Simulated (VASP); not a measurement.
Computed with AM05 GGA, VASP's PBE PAW potentials (set 64) (plane waves; VASP 6.6.1).

VASP input:

POSCAR:
```
Ag2O
1
    4.7163368567    -0.0000000000     0.0000000000
    0.0000000000     4.7163368567     0.0000000000
   -0.0000000000     0.0000000000     4.7163368567
Ag O
4 2
Direct
  0.7500000000   0.2500000000   0.7500000000
  0.2500000000   0.7500000000   0.7500000000
  0.7500000000   0.7500000000   0.2500000000
  0.2500000000   0.2500000000   0.2500000000
  1.0000000000   1.0000000000   1.0000000000
  0.5000000000   0.5000000000   0.5000000000
```

INCAR:
```
# general
SYSTEM   =  Ag2O
PREC     =  Accurate
ENCUT    =  520
LREAL    =  .FALSE.   # projection in real space or not
LASPH    =  .TRUE.   # aspherical one-centre terms

# electronic loop
EDIFF    =  1E-6
NELM     =  100
ALGO     =  Normal   # blocked Davidson
LMAXMIX  =  4

# smearing
ISMEAR   =  1
SIGMA    =  0.1   # width (eV)

# functional
GGA      =  AM

# ions
IBRION   =  2
NSW      =  60   # most ionic steps
ISIF     =  3   # ions, shape and volume
EDIFFG   =  -0.02   # ionic stop

# output
LWAVE    =  .FALSE.
LCHARG   =  .FALSE.
```

**KPOINTS**
```
kpoints
0
Gamma
  6 6 6
```

POTCAR, in this order: Ag O (PBE.64 set). Program: vasp_std.

Output of the run:

File OUTCAR:
```
 ion  position               nearest neighbor table
   1  0.750  0.250  0.750-   5 2.04   6 2.04   4 3.33   2 3.33   3 3.33   3 3.33   4 3.33   2 3.33
                             3 3.33   3 3.33   2 3.33   4 3.33   4 3.33   2 3.33
   2  0.250  0.750  0.750-   5 2.04   6 2.04   4 3.33   1 3.33   3 3.33   3 3.33   4 3.33   1 3.33
                             4 3.33   4 3.33   1 3.33   3 3.33   3 3.33   1 3.33
   3  0.750  0.750  0.250-   5 2.04   6 2.04   4 3.33   1 3.33   2 3.33   1 3.33   2 3.33   1 3.33
                             4 3.33   1 3.33   2 3.33   4 3.33   2 3.33   4 3.33
   4  0.250  0.250  0.250-   5 2.04   6 2.04   3 3.33   1 3.33   2 3.33   1 3.33   2 3.33   2 3.33
                             3 3.33   2 3.33   1 3.33   3 3.33   1 3.33   3 3.33
   5  0.000  0.000  0.000-   1 2.04   2 2.04   3 2.04   4 2.04
   6  0.500  0.500  0.500-   1 2.04   2 2.04   3 2.04   4 2.04
  LATTYP: Found a simple cubic cell.
 ALAT       =     4.7163368567
 Subroutine PRICEL returns:
 Original cell was already a primitive cell.
 Subroutine GETGRP returns: Found 48 space group operations
The static configuration has the point symmetry T_d .
 The point group associated with its full space group is O_h .
The dynamic configuration has the point symmetry T_d .
 Subroutine INISYM returns: Found 48 space group operations
 Subroutine IBZKPT returns following result:
 Found     20 irreducible k-points:

 Following reciprocal coordinates:
            Coordinates               Weight
...
```

### OSZICAR
```
       N       E                     dE             d eps       ncg     rms          rms(c)
DAV:   1     0.389122378905E+03    0.38912E+03   -0.29041E+04  1320   0.164E+03
DAV:   2    -0.251042854123E+01   -0.39163E+03   -0.38001E+03  1438   0.364E+02
DAV:   3    -0.259033219427E+02   -0.23393E+02   -0.23126E+02  1518   0.867E+01
DAV:   4    -0.262385428965E+02   -0.33522E+00   -0.33471E+00  1408   0.109E+01
DAV:   5    -0.262416089393E+02   -0.30660E-02   -0.30651E-02  1519   0.103E+00    0.216E+01
DAV:   6    -0.227547652797E+02    0.34868E+01   -0.22270E+01  1611   0.360E+01    0.128E+01
DAV:   7    -0.225092749371E+02    0.24549E+00   -0.20591E+00  1461   0.118E+01    0.916E+00
DAV:   8    -0.225933347822E+02   -0.84060E-01   -0.13874E+00  1406   0.633E+00    0.395E+00
DAV:   9    -0.224783031815E+02    0.11503E+00   -0.34757E-01  1666   0.373E+00    0.937E-01
DAV:  10    -0.224762245022E+02    0.20787E-02   -0.39865E-02  1344   0.112E+00    0.157E-01
DAV:  11    -0.224762967467E+02   -0.72244E-04   -0.51055E-04  1534   0.138E-01    0.126E-01
DAV:  12    -0.224763200677E+02   -0.23321E-04   -0.91333E-05  1359   0.718E-02    0.431E-02
DAV:  13    -0.224763035845E+02    0.16483E-04   -0.99029E-05  1755   0.734E-02    0.981E-03
DAV:  14    -0.224763044968E+02   -0.91228E-06   -0.94133E-06  1302   0.202E-02
   1 F= -.22476304E+02 E0= -.22476451E+02  d E =-.224763E+02
```

### OUTCAR
```
------------------------ aborting loop because EDIFF is reached ----------------------------------------
  FORCE on cell =-STRESS in cart. coord.  units (eV):
  Direction    XX          YY          ZZ          XY          YZ          ZX
  --------------------------------------------------------------------------------------
  Total        0.0487266      0.0487266      0.0487266      0.0000000      0.0000000     -0.0000000
  in kB        0.7441527      0.7441527      0.7441527      0.0000000      0.0000000     -0.0000000
  external PRESSURE =       0.7441527 kB  Pullay stress =       0.0000000 kB
  volume of cell :      104.91
      direct lattice vectors                 reciprocal lattice vectors
     4.716336857  0.000000000  0.000000000     0.212028960  0.000000000  0.000000000
     0.000000000  4.716336857  0.000000000     0.000000000  0.212028960  0.000000000
     0.000000000  0.000000000  4.716336857     0.000000000  0.000000000  0.212028960
  FREE ENERGIE OF THE ION-ELECTRON SYSTEM (eV)
  ---------------------------------------------------
  free  energy   TOTEN  =       -22.4763044968 eV

  energy  without entropy=      -22.4767436832  energy(sigma->0) =      -22.47645089

 reached required accuracy - stopping structural energy minimisation
```
(Selected blocks of OUTCAR.)

File OUTCAR:
```
 val. band max:        4.6364056131   @ k =   0.0000   0.0000   0.0000

 cond. band min:       4.6612426327   @ k =   0.0000   0.0000   0.0000


 Fermi energy:         4.6575168298

 k-point     1 :       0.0000    0.0000    0.0000
  band No.  band energies     occupation
      1     -14.2025      2.00000
      2     -13.4841      2.00000
      3      -2.3439      2.00000
      4      -2.3439      2.00000
      5      -2.3439      2.00000
      6      -0.0535      2.00000
      7       0.3040      2.00000
      8       0.3040      2.00000
      9       0.5144      2.00000
     10       0.5144      2.00000
     11       0.5144      2.00000
     12       0.8380      2.00000
     13       0.8380      2.00000
     14       0.8380      2.00000
     15       1.4378      2.00000
     16       1.4378      2.00000
     17       1.6027      2.00000
     18       1.6027      2.00000
     19       1.6027      2.00000
     20       1.8124      2.00000
     21       1.8124      2.00000
     22       1.8124      2.00000
     23       1.9878      2.00000
     24       1.9878      2.00000
     25       1.9878      2.00000
     26       4.6364      1.34864
     27       4.6364      1.34864
     28       4.6364      1.34864
     29       4.6612      0.93699
     30       6.5995     -0.00000
     31       6.5995     -0.00000
     32      11.9039      0.00000
     33      11.9039      0.00000

 k-point     2 :       0.1667    0.0000    0.0000
  band No.  band energies     occupation
      1     -14.1572      2.00000
      2     -13.5356      2.00000
      3      -2.2506      2.00000
      4      -2.2506      2.00000
      5      -2.2107      2.00000
      6       0.0209      2.00000
      7       0.0741      2.00000
      8       0.0741      2.00000
      9       0.1131      2.00000
     10       0.3767      2.00000
     11       0.5514      2.00000
     12       0.7846      2.00000
     13       0.9691      2.00000
     14       0.9691      2.00000
     15       1.4630      2.00000
...
```

The compound is Ag2O in the cuprite structure. It was relaxed first. The start is the result of an earlier pass.
